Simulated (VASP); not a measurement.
# Ba: surface energy and work function by face, part 5 of 6

Which face of Ba is cheapest, and which holds its electrons hardest?

VASP 6.6.1; PBE; plane waves and PAW (Ba_sv).

So far. Step 5 (Potential and states of the slab, 7 atoms, face Ba(110)): The vacuum level lies 2.37 eV above the Fermi level at the upper face; both faces agree, as the slab has next to no dipole. Step 6 (Relaxing the slab, 9 atoms, face Ba(100)): The run ended after 4 ionic steps, 0.010 eV below its first step, once the forces on the free atoms met EDIFFG = -0.03.

## 7. Potential and states of the slab, 9 atoms, face Ba(100)

The input, INCAR:

```
SYSTEM = Ba
PREC = Normal
ENCUT = 320
EDIFF = 1E-06
NELM = 120
ISMEAR = 1
SIGMA = 0.15
LREAL = .FALSE.
ALGO = Fast
GGA = PE
NBANDS = 55
LORBIT = 11
LWAVE = .FALSE.
LCHARG = .TRUE.
KPAR = 4
LASPH = .TRUE.
IDIPOL = 3
LDIPOL = .TRUE.
DIPOL = 0.5 0.5 0.5
LVHAR = .TRUE.
LVACPOTAV = .TRUE.
NEDOS = 1500
```

The input, POSCAR:

```
Ba
1.0
    5.0230657666      0.0000000000      0.0000000000
    0.0000000000      5.0230657666      0.0000000000
    0.0000000000      0.0000000000     35.0922630664
Ba
9
Direct
    0.0000000000      0.0000000000      0.2130678528
    0.5000000000      0.5000000000      0.2865486107
    0.0000000000      0.0000000000      0.3558226087
    0.5000000000      0.5000000000      0.4286698805
    0.0000000000      0.0000000000      0.5000000000
    0.5000000000      0.5000000000      0.5713301195
    0.0000000000      0.0000000000      0.6441773913
    0.5000000000      0.5000000000      0.7134513893
    0.0000000000      0.0000000000      0.7869321472
```

The input, KPOINTS:

```
Automatic mesh
0
Gamma
6 6 1
0 0 0
```

Potentials, in the order of the species: Ba_sv (PBE family, release 64).

Started as:

```sh
mpirun -np 4 vasp_std
```

Output:

```text
[... set-up lines as in an earlier step ...]
 entering main loop
       N       E                     dE             d eps       ncg     rms          rms(c)
DAV:   1     0.743442700294E+03    0.74344E+03   -0.27513E+04  1244   0.868E+02
DAV:   2     0.714187722445E+02   -0.67202E+03   -0.66466E+03  1478   0.241E+02
DAV:   3    -0.127270728810E+02   -0.84146E+02   -0.82986E+02  1665   0.842E+01
DAV:   4    -0.175262557543E+02   -0.47992E+01   -0.47670E+01  1656   0.186E+01
DAV:   5    -0.177321357360E+02   -0.20588E+00   -0.20361E+00  1752   0.349E+00    0.539E+00
RMM:   6    -0.208402239220E+02   -0.31081E+01   -0.21463E+01  1480   0.444E+00    0.584E+00
RMM:   7    -0.162224128721E+02    0.46178E+01   -0.25756E+00  1467   0.278E+00    0.274E+00
RMM:   8    -0.160681507239E+02    0.15426E+00   -0.15283E+00  1496   0.187E+00    0.134E+00
RMM:   9    -0.161016205066E+02   -0.33470E-01   -0.11297E+00  1573   0.120E+00    0.459E-01
RMM:  10    -0.161142194060E+02   -0.12599E-01   -0.30366E-01  1559   0.658E-01    0.245E-01
RMM:  11    -0.161221576734E+02   -0.79383E-02   -0.13412E-01  1549   0.412E-01    0.210E-01
RMM:  12    -0.161298101650E+02   -0.76525E-02   -0.81877E-02  1544   0.241E-01    0.950E-02
RMM:  13    -0.161346459275E+02   -0.48358E-02   -0.44953E-02  1557   0.172E-01    0.589E-02
RMM:  14    -0.161382036618E+02   -0.35577E-02   -0.33587E-02  1610   0.116E-01    0.355E-02
RMM:  15    -0.161401547959E+02   -0.19511E-02   -0.19669E-02  1533   0.827E-02    0.196E-02
RMM:  16    -0.161414260895E+02   -0.12713E-02   -0.15018E-02  1589   0.625E-02    0.116E-02
RMM:  17    -0.161424983259E+02   -0.10722E-02   -0.10266E-02  1466   0.443E-02    0.105E-02
RMM:  18    -0.161433698192E+02   -0.87149E-03   -0.74505E-03  1359   0.359E-02    0.691E-03
RMM:  19    -0.161441082139E+02   -0.73839E-03   -0.57373E-03  1218   0.276E-02    0.646E-03
RMM:  20    -0.161445776404E+02   -0.46943E-03   -0.41598E-03  1269   0.249E-02    0.370E-03
RMM:  21    -0.161449508184E+02   -0.37318E-03   -0.34091E-03  1184   0.186E-02    0.391E-03
RMM:  22    -0.161452070569E+02   -0.25624E-03   -0.25219E-03  1160   0.154E-02    0.402E-03
RMM:  23    -0.161454179909E+02   -0.21093E-03   -0.21284E-03   918   0.117E-02    0.696E-03
RMM:  24    -0.161455805288E+02   -0.16254E-03   -0.16500E-03   862   0.963E-03    0.778E-03
RMM:  25    -0.161457173542E+02   -0.13683E-03   -0.14000E-03   903   0.822E-03    0.881E-03
RMM:  26    -0.161458269936E+02   -0.10964E-03   -0.11259E-03   823   0.704E-03    0.986E-03
RMM:  27    -0.161459217172E+02   -0.94724E-04   -0.96383E-04   735   0.594E-03    0.111E-02
RMM:  28    -0.161460018825E+02   -0.80165E-04   -0.80025E-04   616   0.505E-03    0.126E-02
RMM:  29    -0.161460679664E+02   -0.66084E-04   -0.68472E-04   679   0.462E-03    0.133E-02
RMM:  30    -0.161461249244E+02   -0.56958E-04   -0.58228E-04   645   0.416E-03    0.142E-02
[...]
RMM:  37    -0.161463815057E+02   -0.22249E-04   -0.22559E-04   495   0.230E-03    0.216E-02
RMM:  38    -0.161464020349E+02   -0.20529E-04   -0.20497E-04   491   0.218E-03    0.221E-02
RMM:  39    -0.161464196734E+02   -0.17638E-04   -0.17670E-04   482   0.206E-03    0.226E-02
RMM:  40    -0.161464349964E+02   -0.15323E-04   -0.16053E-04   456   0.189E-03    0.230E-02
RMM:  41    -0.161464484175E+02   -0.13421E-04   -0.13865E-04   456   0.177E-03    0.234E-02
RMM:  42    -0.161464609251E+02   -0.12508E-04   -0.12659E-04   450   0.168E-03    0.238E-02
RMM:  43    -0.161464721046E+02   -0.11179E-04   -0.10984E-04   451   0.162E-03    0.242E-02
RMM:  44    -0.161464820879E+02   -0.99834E-05   -0.10010E-04   444   0.154E-03    0.245E-02
RMM:  45    -0.161464905007E+02   -0.84128E-05   -0.86909E-05   444   0.147E-03    0.248E-02
RMM:  46    -0.161464984793E+02   -0.79785E-05   -0.79084E-05   436   0.141E-03    0.251E-02
RMM:  47    -0.161465052558E+02   -0.67766E-05   -0.68646E-05   440   0.136E-03    0.253E-02
RMM:  48    -0.161465114899E+02   -0.62340E-05   -0.62264E-05   434   0.131E-03    0.256E-02
WARNING in EDDRMM: call to ZHEGV failed, returncode =   8  4     44
RMM:  49    -0.161465166077E+02   -0.51178E-05   -0.53871E-05   433   0.126E-03    0.257E-02
RMM:  50    -0.161465211136E+02   -0.45059E-05   -0.48634E-05   441   0.125E-03    0.258E-02
RMM:  51    -0.161465162252E+02    0.48884E-05   -0.40851E-05   624   0.174E-03    0.250E-02
WARNING in EDDRMM: call to ZHEGV failed, returncode =   8  4     49
RMM:  52    -0.161465251200E+02   -0.88948E-05   -0.37359E-05   493   0.128E-03    0.256E-02
RMM:  53    -0.161465160143E+02    0.91057E-05   -0.30802E-05   754   0.185E-03    0.245E-02
RMM:  54    -0.161465056179E+02    0.10396E-04   -0.31112E-05   955   0.252E-03    0.231E-02
RMM:  55    -0.161465056121E+02    0.57835E-08   -0.22527E-05   647   0.163E-03    0.229E-02
RMM:  56    -0.161465240338E+02   -0.18422E-04   -0.21159E-05   798   0.209E-03    0.245E-02
RMM:  57    -0.161465033879E+02    0.20646E-04   -0.17418E-05   924   0.285E-03    0.223E-02
RMM:  58    -0.161465020106E+02    0.13773E-05   -0.14405E-05   654   0.174E-03    0.221E-02
RMM:  59    -0.161465023496E+02   -0.33898E-06   -0.89396E-06   551   0.145E-03
 [... a notice as in an earlier step ...]

   1 F= -.16146502E+02 E0= -.16150914E+02  d E =0.132358E-01
```

It took 1.9 min on 4 MPI ranks of AMD EPYC 9R45, shared host; peak memory 1.6 GiB.

Parts of OUTCAR (step 7):

```text
   NELECT =      90.0000    total number of electrons

 E-fermi :   0.2980

 k-point     1 :       0.0000    0.0000    0.0000
  band No.  band energies     occupation
    ...
     44      -0.1868      2.00005
     45      -0.0630      2.00348
     46      -0.0560      2.00423
     47      -0.0544      2.00442
     48       0.1778      1.98067
     49       0.5315     -0.05017
     50       0.9355     -0.00000
     51       1.4638     -0.00000
     52       2.0025     -0.00000
     53       2.0559     -0.00000
    ...

  Total       -1.0612884     -1.0612884      0.0044218      0.0000000      0.0000000      0.0000000
  in kB       -1.9204142     -1.9204142      0.0080013      0.0000000      0.0000000      0.0000000
  external PRESSURE =      -1.2776090 kB  Pullay stress =       0.0000000 kB

 POSITION                                       TOTAL-FORCE (eV/Angst)
 -----------------------------------------------------------------------------------
      0.00000      0.00000      7.47703         0.000000      0.000000     -0.012586
      2.51153      2.51153     10.05564        -0.000000      0.000000      0.013748
      0.00000      0.00000     12.48662        -0.000000     -0.000000     -0.011713
      2.51153      2.51153     15.04300        -0.000000      0.000000     -0.017319
      0.00000      0.00000     17.54613        -0.000000      0.000000      0.000000
      2.51153      2.51153     20.04927         0.000000     -0.000000      0.017319
      0.00000      0.00000     22.60564        -0.000000      0.000000      0.011713
      2.51153      2.51153     25.03662        -0.000000      0.000000     -0.013748
      0.00000      0.00000     27.61523         0.000000      0.000000      0.012586
 -----------------------------------------------------------------------------------
    total drift:                                0.000000     -0.000000      0.000000

  FREE ENERGIE OF THE ION-ELECTRON SYSTEM (eV)
  ---------------------------------------------------
  free  energy   TOTEN  =       -16.1465023496 eV

  energy  without entropy=      -16.1597381597  energy(sigma->0) =      -16.15091429

 vacuum level on the upper side and lower side of the slab         2.608         2.608

[... 8 parts as in an earlier step ...]

[... 10 further parts left out ...]
```

This step gave:

```
electronic cycles                          : 59
Fermi energy                               : 0.298 eV
vacuum levels                              : 2.608, 2.608 eV
work functions of the upper and lower face : 2.31, 2.31 eV
```

The planar average of the electrostatic potential oscillates, so the rows of the table below give means over windows of 2.52 Å about each position, cut where the curve ends. Its maxima inside the range that stand out by 2 % of the span (Å: eV): 8.8: -0.410, 11.3: -0.833, 13.7: -0.407, 16.3: -0.599, 18.8: -0.599, 21.4: -0.407, 23.8: -0.833, 26.3: -0.410. Its minima: 7.5: -3.12, 10.1: -2.58, 12.5: -2.73, 15.0: -2.73, 17.5: -2.70, 20.1: -2.73, 22.6: -2.73, 25.0: -2.58, 27.6: -3.12.

Zero at the Fermi level. Table of planar average of the electrostatic potential by height; means over each step:

height (Å), planar average of the electrostatic potential (eV) and a bar from the least value:
```
     1.26       2.32 ##############################
     3.78       2.25 #############################
     6.30      -0.22 ###########
     8.82      -1.58 #
    11.34      -1.77 
    13.86      -1.53 ##
    16.38      -1.65 #
    18.90      -1.65 #
    21.42      -1.53 ##
    23.94      -1.76 
    26.46      -1.62 #
    28.98       0.16 ##############
    31.50       2.27 ##############################
    34.02       2.32 ##############################
```

Density of states in the PAW spheres, an atom over height of the layer and energy from the Fermi level.

Ten even steps from '_' (0.000 states/eV) to '@' (0.520 states/eV), each cell a mean:
```
@@%%%%@@@@@@%%%%@@
**%%##########%%**
**%%##########%%**
==++++++++++++++==
..................
..................
__________________
__________________
__________________
__________________
__________________
__________________
__________________
__________________
__________________
__________________
__________________
__________________
__________________
__________________
__________________
__________________
```
Columns: height of the layer (Å) from 7.5 to 27.6; rows upwards: energy from the Fermi level (eV) from -7.9 to 0.5.

Valence density in the ca plane at fractional y = 0.000, with atoms of Ba within 0.2 Å of it. It is the smooth field of the valence electrons, not physical close to the nuclei.

Ten even steps from '0' (0.0 e/Å³) to '9' (1.3 e/Å³), each cell a mean:
```
69779620000002697796200000027977951000000000
37997310000001379973100000014899720000000000
12443100000000124421000000001344210000000000
00110000000000001100000000000010000000000000
00000000000000000000000000000000000000000000
00000000000000000000000000000000000000000000
00000000000000000000000000000000000000000000
00000000000000000000000000000000000000000000
00000000000000000000000000000000000000000000
01221000000000012210000000000122100000000000
25775200000000257752000000002577410000000000
59999510000001599995100000016999841000000000
79559720000002794596200000028945951000000000
```
Columns run along c (16.0 Å, from fractional 0.47 to 0.93 of the cell), rows up along a (5.0 Å). Atoms in or near the plane, at fractional coordinates: Ba at (0.50, 0.00), Ba at (0.64, 0.00), Ba at (0.79, 0.00).

The map of layer states is cut here 0.5 eV above the Fermi level, so it leaves out the states above that.

The vacuum level lies 2.31 eV above the Fermi level at the upper face; both faces agree, as the slab has next to no dipole.

The program warns that it found no field-free vacuum at its default tolerance, so these levels carry more doubt.

On this mesh the fine structure of the density of states is sampling noise, and high empty states may be cut by the number of bands.

## 8. Relaxing the slab, 11 atoms, face Ba(111)

System of this step: Ba(111). The cell holds 11 atoms: 11 Ba. Cell: a = 7.104 Å, b = 7.104 Å, c = 29.500 Å, α = 90.0°, β = 90.0°, γ = 60.0°. It derives from Ba. 11 layers of bcc Ba, cut at this functional's lattice. Vacuum lies along c.

The input, INCAR:

```
SYSTEM = Ba
PREC = Normal
ENCUT = 320
EDIFF = 1E-05
NELM = 120
ISMEAR = 1
SIGMA = 0.15
LREAL = .FALSE.
ALGO = Fast
GGA = PE
NBANDS = 68
LORBIT = 11
LWAVE = .FALSE.
LCHARG = .FALSE.
KPAR = 4
LASPH = .TRUE.
IBRION = 2
NSW = 40
ISIF = 2
EDIFFG = -0.03
POTIM = 0.4
MAXMIX = 40
```

The input, POSCAR:

```
Ba
1.0
    7.1036877318      0.0000000000      0.0000000000
    3.5518438659      6.1519740363      0.0000000000
    0.0000000000      0.0000000000     29.5003418625
Ba
11
Direct
    0.6666666700      0.6666666700      0.2542343400
    0.0000000000      0.0000000000      0.3033874700
    0.3333333300      0.3333333300      0.3525406100
    0.6666666700      0.6666666700      0.4016937400
    0.0000000000      0.0000000000      0.4508468700
    0.3333333300      0.3333333300      0.5000000000
    0.6666666700      0.6666666700      0.5491531300
    0.0000000000      0.0000000000      0.5983062600
    0.3333333300      0.3333333300      0.6474593900
    0.6666666700      0.6666666700      0.6966125300
    0.0000000000      0.0000000000      0.7457656600
```

KPOINTS is that of step 7.

Started as:

```sh
mpirun -np 4 vasp_std
```

Output:

```text
[banner, memory and clock lines left out]
running    4 mpi-ranks, on    1 nodes
[...]
LDA part: xc-table for (Slater+PW92), standard interpolation
 POSCAR, INCAR and KPOINTS ok, starting setup
[...]
entering main loop
       N       E                     dE             d eps       ncg     rms          rms(c)
DAV:   1     0.938706722844E+03    0.93871E+03   -0.32872E+04  1088   0.839E+02
DAV:   2     0.103153255755E+03   -0.83555E+03   -0.82387E+03  1252   0.237E+02
DAV:   3    -0.155218080946E+02   -0.11868E+03   -0.11733E+03  1352   0.874E+01
DAV:   4    -0.215309115098E+02   -0.60091E+01   -0.59141E+01  1416   0.191E+01
[...]
RMM:  20    -0.187586663876E+02   -0.23868E-03   -0.17362E-03   756   0.192E-02    0.257E-03
RMM:  21    -0.187588236908E+02   -0.15730E-03   -0.11289E-03   660   0.142E-02    0.242E-03
RMM:  22    -0.187589160284E+02   -0.92338E-04   -0.75923E-04   651   0.118E-02    0.120E-03
WARNING in EDDRMM: call to ZHEGV failed, returncode =   8  4     50
RMM:  23    -0.187589657696E+02   -0.49741E-04   -0.48146E-04   497   0.914E-03    0.121E-03
RMM:  24    -0.187590026568E+02   -0.36887E-04   -0.36725E-04   447   0.774E-03    0.108E-03
RMM:  25    -0.187590251942E+02   -0.22537E-04   -0.23177E-04   476   0.691E-03    0.107E-03
RMM:  26    -0.187590403103E+02   -0.15116E-04   -0.15809E-04   439   0.605E-03    0.730E-04
RMM:  27    -0.187590513358E+02   -0.11025E-04   -0.11512E-04   409   0.555E-03    0.279E-04
RMM:  28    -0.187590578049E+02   -0.64691E-05   -0.66210E-05   362   0.487E-03
   1 F= -.18759058E+02 E0= -.18765691E+02  d E =-.187591E+02
[... from here on, the cycles between the ionic steps are left out ...]
   2 F= -.18767386E+02 E0= -.18774165E+02  d E =-.832788E-02
   3 F= -.18790208E+02 E0= -.18797048E+02  d E =-.311504E-01
   4 F= -.18825438E+02 E0= -.18832477E+02  d E =-.663806E-01
   5 F= -.18852493E+02 E0= -.18859499E+02  d E =-.934353E-01
   6 F= -.18859280E+02 E0= -.18866093E+02  d E =-.678705E-02
   7 F= -.18864972E+02 E0= -.18871370E+02  d E =-.124792E-01
[...]
reached required accuracy - stopping structural energy minimisation
```

Run time: 5.2 min. Hardware: 4 MPI ranks; peak memory 2.1 GiB.

Parts of OUTCAR (step 8):

```text
  Total       -0.6699097     -0.6699097     -0.3994043      0.0000000      0.0000000      0.0000000
  in kB       -0.8325330     -0.8325330     -0.4963613      0.0000000      0.0000000      0.0000000
  external PRESSURE =      -0.7204758 kB  Pullay stress =       0.0000000 kB

 POSITION                                       TOTAL-FORCE (eV/Angst)
 -----------------------------------------------------------------------------------
      7.10369      4.10132      7.48057         0.000000     -0.000000      0.003567
      0.00000      0.00000      9.20916         0.000000     -0.000000      0.013379
      3.55184      2.05066     10.22812         0.000000     -0.000000      0.025372
      7.10369      4.10132     11.77204         0.000000      0.000000     -0.009796
      0.00000      0.00000     13.39460        -0.000000     -0.000000      0.003392
      3.55184      2.05066     14.75017         0.000000     -0.000000      0.000000
      7.10369      4.10132     16.10574         0.000000      0.000000     -0.003392
      0.00000      0.00000     17.72830        -0.000000     -0.000000      0.009796
      3.55184      2.05066     19.27223        -0.000000      0.000000     -0.025372
      7.10369      4.10132     20.29119        -0.000000      0.000000     -0.013379
      0.00000      0.00000     22.01977        -0.000000      0.000000     -0.003567
 -----------------------------------------------------------------------------------
    total drift:                               -0.000025     -0.000015     -0.000078

  FREE ENERGIE OF THE ION-ELECTRON SYSTEM (eV)
  ---------------------------------------------------
  free  energy   TOTEN  =       -18.8649722905 eV

  energy  without entropy=      -18.8841648980  energy(sigma->0) =      -18.87136983

[... 1 part as in an earlier step ...]

[... 3 further parts left out ...]
[key lines of the parts left out:]
E-fermi :  -0.0837
```

The run keeps the 12 symmetry operations of its start, so it cannot find a distortion of lower symmetry.

Step by step:

```csv
step,energy less that of the first step (eV),largest force (eV/Å)
1,0.0000,0.2582
2,-0.0083,0.2543
3,-0.0312,0.2226
4,-0.0664,0.1553
5,-0.0934,0.1239
6,-0.1002,0.0881
7,-0.1059,0.0254
```

The atoms that moved most (Å):

```csv
atom,dx,dy,dz,length
Ba2,0.000,0.000,0.259,0.259
Ba10,0.000,0.000,-0.259,0.259
Ba9,0.000,0.000,0.172,0.172
Ba3,0.000,0.000,-0.172,0.172
Ba7,0.000,0.000,-0.094,0.094
Ba5,0.000,0.000,0.094,0.094
Ba4,0.000,0.000,-0.078,0.078
Ba8,0.000,0.000,0.078,0.078
```

Final coordinates:

```
Ba
1.0
     7.10369    0.00000    0.00000
     3.55184    6.15197    0.00000
     0.00000    0.00000   29.50034
Ba
11
Direct
  0.66667 0.66667 0.25358
  0.00000 0.00000 0.31217
  0.33333 0.33333 0.34671
  0.66667 0.66667 0.39905
  0.00000 0.00000 0.45405
  0.33333 0.33333 0.50000
  0.66667 0.66667 0.54595
  0.00000 0.00000 0.60095
  0.33333 0.33333 0.65329
  0.66667 0.66667 0.68783
  0.00000 0.00000 0.74642
```

The run ended after 7 ionic steps, 0.106 eV below its first step, once the forces on the free atoms met EDIFFG = -0.03.

(Continued in part 6 of 6.)

[Lines on the potential files, build, host, timing and source positions are cut from VASP's logs without a mark.]

[Logs are printed without paths, hosts, clocks, repeated set-up lines and the standing remarks that a program may print on its own settings, such as how far it seeks lower states.]

[Hosts, paths, dates, database ids (printed as entryN), source tags and the programs' standing remarks are cut or masked in the printed files.]

[Runs that stopped without an error message from VASP are left out.]

[In band tables of VASP the shares of atoms and orbitals are scaled to a sum of 1 inside the atoms' spheres.]
